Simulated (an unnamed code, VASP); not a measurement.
# Cross-check of W2CF2 between VASP and the unnamed code, part 2 of 2

Aim: how closely do two programs agree when they are given the same cell, functional and k mesh? The cell is taken from a series of runs on this material, whose earlier steps may have relaxed, scaled, displaced or heated it; both programs get it as it stands.

VASP 6.6.1 and the unnamed code.

So far. Step 2 (VASP: single point, PBE): The run ends at a pressure of 22.22 GPa, with forces up to 6.4 eV/Å.

## (5) VASP: single point, PBE

Level of this step: PBE, no spin polarisation; plane waves and PAW (C, W, F) (VASP).

With cell and atoms fixed, the geometry can't cause a difference; cores, projectors, grids and the points listed under the comparison can.

Input file INCAR:

```
SYSTEM = W2CF2
PREC = Accurate
ENCUT = 520
EDIFF = 1E-06
NELM = 120
ISMEAR = 1
SIGMA = 0.2
LREAL = .FALSE.
ALGO = Normal
GGA = PE
NBANDS = 40
LASPH = .TRUE.
LORBIT = 11
LWAVE = .FALSE.
LCHARG = .FALSE.
ISIF = 2
LDIPOL = .TRUE.
IDIPOL = 3
DIPOL = 0.5 0.5 0.28
LVHAR = .TRUE.
GGA_COMPAT = .FALSE.
NELMDL = -8
KPAR = 2
```

Input file POSCAR:

```
W2CF2
1.0
    2.8473259017      0.0000000000      0.0000000000
    0.0000000000      4.9317131275      0.0000000000
    0.0000000000      0.0000000000     35.6515995878
C W F
2 4 4
Direct
    0.5000000000      0.5000000000      0.2804923234
    0.0000000000      0.0000000000      0.2804923234
    0.0000000000      0.3333333333      0.3195454898
    0.5000000000      0.8333333333      0.3195454898
    0.5000000000      0.1666666667      0.2414391570
    0.0000000000      0.6666666667      0.2414391570
    0.5000000000      0.1666666667      0.3638973824
    0.0000000000      0.6666666667      0.3638973824
    0.0000000000      0.3333333333      0.1970872644
    0.5000000000      0.8333333333      0.1970872644
```

Input file KPOINTS:

```
Automatic mesh
0
Gamma
12 8 1
0 0 0
```

The projector-augmented-wave data sets are C, W and F (PBE family, release 64).

Run with:

```console
$ mpirun -np 2 vasp_std
```

Numbers of over 12 decimals in the logs are rounded to 6 here.

Log:

```text
[banner, memory and clock lines left out]
running    2 mpi-ranks, on    1 nodes
[...]
LDA part: xc-table for (Slater+PW92), standard interpolation
 POSCAR, INCAR and KPOINTS ok, starting setup
[...]
entering main loop
       N       E                     dE             d eps       ncg     rms          rms(c)
DAV:   1     0.563705963695E+03    0.56371E+03   -0.23683E+04  2976   0.116E+03
DAV:   2    -0.119105566811E+02   -0.57562E+03   -0.55423E+03  4176   0.296E+02
DAV:   3    -0.940786822852E+02   -0.82168E+02   -0.80477E+02  3392   0.123E+02
DAV:   4    -0.966874478651E+02   -0.26088E+01   -0.25590E+01  3808   0.237E+01
[...]
DAV:  24    -0.844131948481E+02   -0.34298E-05   -0.93036E-08  1888   0.149E-03    0.196E-04
DAV:  25    -0.844131964135E+02   -0.15653E-05   -0.86062E-08  1888   0.973E-04    0.464E-04
DAV:  26    -0.844131966644E+02   -0.25090E-06   -0.32679E-08  1736   0.759E-04
   1 F= -.84413197E+02 E0= -.84405829E+02  d E =-.221044E-01
```

OUTCAR, selected parts (step 5):

```text
  Total       -0.7155431     -0.6338675     -0.7850325      0.0000000     -0.0993869      0.0000000
  in kB       -2.2899836     -2.0285935     -2.5123736      0.0000000     -0.3180723      0.0000000
  external PRESSURE =      -2.2769836 kB  Pullay stress =       0.0000000 kB

 POSITION                                       TOTAL-FORCE (eV/Angst)
 -----------------------------------------------------------------------------------
      1.42366      2.46586     10.00000        -0.000000     -0.000000      0.000000
      0.00000      0.00000     10.00000        -0.000000     -0.000000      0.000000
      0.00000      1.64390     11.39231         0.000000     -0.014194      0.043636
      1.42366      4.10976     11.39231         0.000000     -0.014194      0.043636
      1.42366      0.82195      8.60769         0.000000      0.014194     -0.043636
      0.00000      3.28781      8.60769         0.000000      0.014194     -0.043636
      1.42366      0.82195     12.97352         0.000000     -0.001152     -0.068196
      0.00000      3.28781     12.97352        -0.000000     -0.001152     -0.068196
      0.00000      1.64390      7.02648        -0.000000      0.001152      0.068196
      1.42366      4.10976      7.02648         0.000000      0.001152      0.068196
 -----------------------------------------------------------------------------------
    total drift:                                0.000000     -0.000009     -0.000015

  FREE ENERGIE OF THE ION-ELECTRON SYSTEM (eV)
  ---------------------------------------------------
  free  energy   TOTEN  =       -84.4131966644 eV

  energy  without entropy=      -84.3910922316  energy(sigma->0) =      -84.40582852

[... 3 further parts left out ...]
[key lines of the parts left out:]
E-fermi :  -3.0167
```

The run ends at a pressure of -0.23 GPa, with forces up to 0.068 eV/Å.

## (6) the unnamed code: single point, PBE

The same cell, functional, mesh and smearing now go to the unnamed code, which takes its cutoff from its data sets.

The cell is taken from a series of runs on this material, whose earlier steps may have relaxed, scaled, displaced or heated it; both programs get it as it stands.

Input file input.yaml:

```yaml
crystal:
  lattice:
    - [2.8473259017, 0.0, 0.0]
    - [0.0, 4.9317131275, 0.0]
    - [0.0, 0.0, 35.6515995878]
  atoms:
    - { symbol: C, position: [0.5, 0.5, 0.2804923234] }
    - { symbol: C, position: [0.0, 0.0, 0.2804923234] }
    - { symbol: W, position: [0.0, 0.3333333333, 0.3195454898] }
    - { symbol: W, position: [0.5, 0.8333333333, 0.3195454898] }
    - { symbol: W, position: [0.5, 0.1666666667, 0.241439157] }
    - { symbol: W, position: [1.0, 0.6666666667, 0.241439157] }
    - { symbol: F, position: [0.5, 0.1666666667, 0.3638973824] }
    - { symbol: F, position: [1.0, 0.6666666667, 0.3638973824] }
    - { symbol: F, position: [0.0, 0.3333333333, 0.1970872644] }
    - { symbol: F, position: [0.5, 0.8333333333, 0.1970872644] }
  periodic: [true, true, false]
kpoints:
  mp_grid: { grid: [12, 8, 1] }
hamiltonian:
  xc: pbe
  pseudopotentials: { kind: paw, paw: { folder: soft_1 } }
scf:
  occupations: { method: methfessel_paxton, width: 0.2 }
output:
  forces: true
  stress: true
  eigenvalues: true
```

Run with:

```console
$ dft run input.yaml --threads 4 --pin off --max-ram 16384MiB --backend cpu --events-out ev --progress --plain --runs-dir out
```

Log:

```text
[...]
Crystal: 10 atoms, lattice volume = 500.627 Å³
Basis set: ecut = 420 eV, 9847 PW (Γ), exchange–correlation on 40×72×480 points (8 copies of the dense FFT grid, shifted against one another)
Bands: 56, of which v1, the nominal top of the filled ones, is band 46 counted from 1 (45 counted from 0)
Symmetry: 8 space group operations
[...]
k-points: 35 of 96
[...]
k-point 0: bands = [... 42 lower, -7.2756, -7.0850, -7.0840, -5.3968, -5.0487, -5.0475, -4.6833, -4.6816, ... 6 higher]
  k-point 1: bands = [... 42 lower, -7.2643, -7.2294, -6.9619, -5.4045, -5.2784, -5.1448, -4.7069, -4.5363, ... 6 higher]
  k-point 2: bands = [... 42 lower, -7.6226, -7.1089, -6.5967, -5.8218, -5.4266, -5.1927, -4.6720, -4.5614, ... 6 higher]
  k-point 34: bands = [... 42 lower, -7.2753, -7.2753, -4.0424, -4.0424, -3.7879, -3.7879, -2.7008, -2.7008, ... 6 higher]
[key lines of the parts left out:]
SCF converged after 10 iterations
Free energy (F): -45274.609192 eV
Fermi energy:    -5.679469 eV
P = ½ c Tr σ = 0.0319 N/m
```

Run time: 41 s. Hardware: 4 threads of Arm Neoverse N1, shared host; peak memory 1.4 GiB.

## (7) Side by side

What differs besides the data sets and the points named for the pairs above, as far as they apply: the data sets differ in valence electrons: 92 a cell in the unnamed code, 60 in VASP; the data sets hold 92 valence electrons in the unnamed code (PAW soft_1 files) and 60 in VASP. Total energies have different zeros and are not compared.

Forces (eV/Å; atoms numbered as in POSCAR):

| atom | unnamed code x, y, z | VASP x, y, z |
| --- | --- | --- |
| C1 | 0.000, 0.000, 0.000 | 0.000, 0.000, 0.000 |
| C2 | 0.000, 0.000, 0.000 | 0.000, 0.000, 0.000 |
| W3 | 0.000, -0.014, 0.000 | 0.000, -0.014, 0.044 |
| W4 | 0.000, -0.014, 0.000 | 0.000, -0.014, 0.044 |
| W5 | 0.000, 0.014, 0.000 | 0.000, 0.014, -0.044 |
| W6 | 0.000, 0.014, 0.000 | 0.000, 0.014, -0.044 |
| F7 | 0.000, -0.002, -0.008 | 0.000, -0.001, -0.068 |
| F8 | 0.000, -0.002, -0.008 | 0.000, -0.001, -0.068 |
| F9 | 0.000, 0.002, 0.008 | 0.000, 0.001, 0.068 |
| F10 | 0.000, 0.002, 0.008 | 0.000, 0.001, 0.068 |

The forces differ by 27 meV/Å r.m.s., where the r.m.s. force is 0.006 eV/Å in the unnamed code and 0.030 eV/Å in VASP: the cell lies near the minimum of the unnamed code, so a percentage would say little (all taken over all components).

## (8) Other set-ups

Further runs change the set-up of one program: the unnamed code's method, potentials or start, or VASP's data sets, cutoff or form of LDA. The table gives the unnamed code less VASP for each quantity, since a change that brings one quantity closer may part another.

| run | r.m.s. force difference (meV/Å) |
| --- | --- |
| as above | 27 |
| VASP with the data sets C, W_sv and F | 32 |

## (9) VASP: single point, PBE

A single point gives forces, pressure and levels at one fixed geometry, so differences don't come from the geometry; what else differs is listed under the comparison.

INCAR is that of step 5.

Input file POSCAR:

```
W2CF2
1.0
    2.8473259017      0.0000000000      0.0000000000
    0.0000000000      4.9317131275      0.0000000000
    0.0000000000      0.0000000000     35.6515995878
C W F
2 4 4
Direct
    0.5000000000      0.4985544553      0.2804981108
    0.0000000000      0.0014455447      0.2804865360
    0.0000000000      0.3348594737      0.3206474184
    0.5000000000      0.8318071930      0.3184435611
    0.5000000000      0.1651405263      0.2403372284
    0.0000000000      0.6681928070      0.2425410857
    0.5000000000      0.1734715323      0.3638774510
    0.0000000000      0.6598618010      0.3639173137
    0.0000000000      0.3265284677      0.1971071958
    0.5000000000      0.8401381990      0.1970673331
```

KPOINTS is that of step 5.

Run with:

```console
$ mpirun -np 2 vasp_std
```

Log:

```text
[... set-up lines as in an earlier step ...]
 entering main loop
       N       E                     dE             d eps       ncg     rms          rms(c)
DAV:   1     0.564761101572E+03    0.56476E+03   -0.23677E+04  2968   0.116E+03
DAV:   2    -0.118661402285E+02   -0.57663E+03   -0.55599E+03  4192   0.297E+02
DAV:   3    -0.941267731234E+02   -0.82261E+02   -0.80633E+02  3400   0.123E+02
DAV:   4    -0.967223190315E+02   -0.25955E+01   -0.25509E+01  3808   0.237E+01
[...]
DAV:  25    -0.844635000238E+02   -0.29029E-05   -0.78948E-08  1792   0.117E-03    0.253E-04
DAV:  26    -0.844635020580E+02   -0.20341E-05   -0.69436E-08  1832   0.929E-04    0.316E-04
DAV:  27    -0.844635028335E+02   -0.77558E-06   -0.31100E-08  1752   0.645E-04
   1 F= -.84463503E+02 E0= -.84463798E+02  d E =0.886700E-03
```

Parts of OUTCAR (step 9):

```text
  Total       -0.5260532     -0.4429765     -0.6015255      0.0000000      0.1067602      0.0000000
  in kB       -1.6835507     -1.4176770     -1.9250883      0.0000000      0.3416692      0.0000000
  external PRESSURE =      -1.6754387 kB  Pullay stress =       0.0000000 kB

 POSITION                                       TOTAL-FORCE (eV/Angst)
 -----------------------------------------------------------------------------------
      1.42366      2.45873     10.00021         0.000000     -0.102596      0.044090
      0.00000      0.00713      9.99979         0.000000      0.102596     -0.044090
      0.00000      1.65143     11.43159         0.000000      0.011643      0.430066
      1.42366      4.10223     11.35302         0.000000     -0.177671     -0.494153
      1.42366      0.81443      8.56841         0.000000     -0.011643     -0.430066
      0.00000      3.29534      8.64698         0.000000      0.177671      0.494153
      1.42366      0.85551     12.97281         0.000000      0.066027     -0.007544
      0.00000      3.25425     12.97423         0.000000      0.026366     -0.039262
      0.00000      1.61034      7.02719         0.000000     -0.066027      0.007544
      1.42366      4.14332      7.02577         0.000000     -0.026366      0.039262
 -----------------------------------------------------------------------------------
    total drift:                                0.000000      0.000007     -0.000016

  FREE ENERGIE OF THE ION-ELECTRON SYSTEM (eV)
  ---------------------------------------------------
  free  energy   TOTEN  =       -84.4635028335 eV

  energy  without entropy=      -84.4643895338  energy(sigma->0) =      -84.46379840

[... 2 parts as in an earlier step ...]

[... 1 further part left out ...]
[key lines of the parts left out:]
E-fermi :  -2.9992
```

The run ends at a pressure of -0.17 GPa, with forces up to 0.53 eV/Å.

## (10) the unnamed code: single point, PBE

The same cell, functional, mesh and smearing now go to the unnamed code, which takes its cutoff from its data sets.

The cell is taken from a series of runs on this material, whose earlier steps may have relaxed, scaled, displaced or heated it; both programs get it as it stands.

input.yaml, the sections that differ from step 6:

```yaml
crystal:
  lattice:
    - [2.8473259017, 0.0, 0.0]
    - [0.0, 4.9317131275, 0.0]
    - [0.0, 0.0, 35.6515995878]
  atoms:
    - { symbol: C, position: [0.5, 0.4985544553, 0.2804981108] }
    - { symbol: C, position: [0.0, 0.0014455447, 0.280486536] }
    - { symbol: W, position: [0.0, 0.3348594737, 0.3206474184] }
    - { symbol: W, position: [0.5, 0.831807193, 0.3184435611] }
    - { symbol: W, position: [0.5, 0.1651405263, 0.2403372284] }
    - { symbol: W, position: [1.0, 0.668192807, 0.2425410857] }
    - { symbol: F, position: [0.5, 0.1734715323, 0.363877451] }
    - { symbol: F, position: [1.0, 0.659861801, 0.3639173137] }
    - { symbol: F, position: [0.0, 0.3265284677, 0.1971071958] }
    - { symbol: F, position: [0.5, 0.840138199, 0.1970673331] }
  periodic: [true, true, false]
# kpoints, hamiltonian, scf, output: as in step 6
```

Run with:

```console
$ dft run input.yaml --threads 4 --pin off --max-ram 16384MiB --backend cpu --events-out ev --progress --plain --runs-dir out
```

Log:

```text
[...]
Crystal: 10 atoms, lattice volume = 500.627 Å³
Basis set: ecut = 420 eV, 9847 PW (Γ), exchange–correlation on 40×72×480 points (8 copies of the dense FFT grid, shifted against one another)
Bands: 56, of which v1, the nominal top of the filled ones, is band 46 counted from 1 (45 counted from 0)
Symmetry: 4 space group operations
[...]
k-points: 35 of 96
[...]
k-point 0: bands = [... 42 lower, -7.3081, -7.0686, -7.0237, -5.4058, -5.0663, -5.0372, -4.7421, -4.6803, ... 6 higher]
  k-point 1: bands = [... 42 lower, -7.3346, -7.1304, -6.9470, -5.4398, -5.2931, -5.1349, -4.7706, -4.5316, ... 6 higher]
  k-point 2: bands = [... 42 lower, -7.6208, -7.0818, -6.5837, -5.8709, -5.4784, -5.1841, -4.7780, -4.4634, ... 6 higher]
  k-point 34: bands = [... 42 lower, -7.2600, -7.2600, -4.0887, -4.0887, -3.7934, -3.7934, -2.7574, -2.7574, ... 6 higher]
[key lines of the parts left out:]
SCF converged after 10 iterations
Free energy (F): -45274.660060 eV
Fermi energy:    -5.661307 eV
P = ½ c Tr σ = 0.2360 N/m
```

It took 44 s on 4 threads of Arm Neoverse N1, shared host; peak memory 1.4 GiB.

## (11) Comparison

Forces (eV/Å; atoms numbered as in POSCAR):

| atom | unnamed code x, y, z | VASP x, y, z |
| --- | --- | --- |
| C1 | 0.000, -0.075, 0.037 | 0.000, -0.103, 0.044 |
| C2 | 0.000, 0.075, -0.037 | 0.000, 0.103, -0.044 |
| W3 | 0.000, 0.006, 0.397 | 0.000, 0.012, 0.430 |
| W4 | 0.000, -0.169, -0.545 | 0.000, -0.178, -0.494 |
| W5 | 0.000, -0.006, -0.397 | 0.000, -0.012, -0.430 |
| W6 | 0.000, 0.169, 0.545 | 0.000, 0.178, 0.494 |
| F7 | 0.000, 0.071, 0.052 | 0.000, 0.066, -0.008 |
| F8 | 0.000, 0.019, 0.019 | 0.000, 0.026, -0.039 |
| F9 | 0.000, -0.071, -0.052 | 0.000, -0.066, 0.008 |
| F10 | 0.000, -0.019, -0.019 | 0.000, -0.026, 0.039 |

The forces differ by 28 meV/Å r.m.s., which is 15.6 % of the r.m.s. force of 0.18 eV/Å (both taken over all components).

## (12) Summary of results

```
r.m.s. force difference (single point, PBE) : 1.8 % of the r.m.s. force
r.m.s. force difference (single point, PBE) : 27 meV/Å
r.m.s. force difference (single point, PBE) : 28 meV/Å
```

**Reading.** The r.m.s. force difference is 28 meV/Å (single point, PBE), beyond the 12 meV/Å picked in this series as the mark of a large difference. For single point, PBE, no further run moves any of the tabulated differences by more than a quarter of its size. What causes the difference of the single point, PBE pair stays open here. 1 further run of this series is not shown here. How closely two codes agree says nothing of how well the functional describes the real material.

[Lines on the potential files, build, host, timing and source positions are cut from VASP's logs without a mark.]

[Logs are printed without paths, hosts, clocks, repeated set-up lines and the standing remarks that a program may print on its own settings, such as how far it seeks lower states.]

[Hosts, paths, dates, database ids (printed as entryN), source tags and the programs' standing remarks are cut or masked in the printed files.]
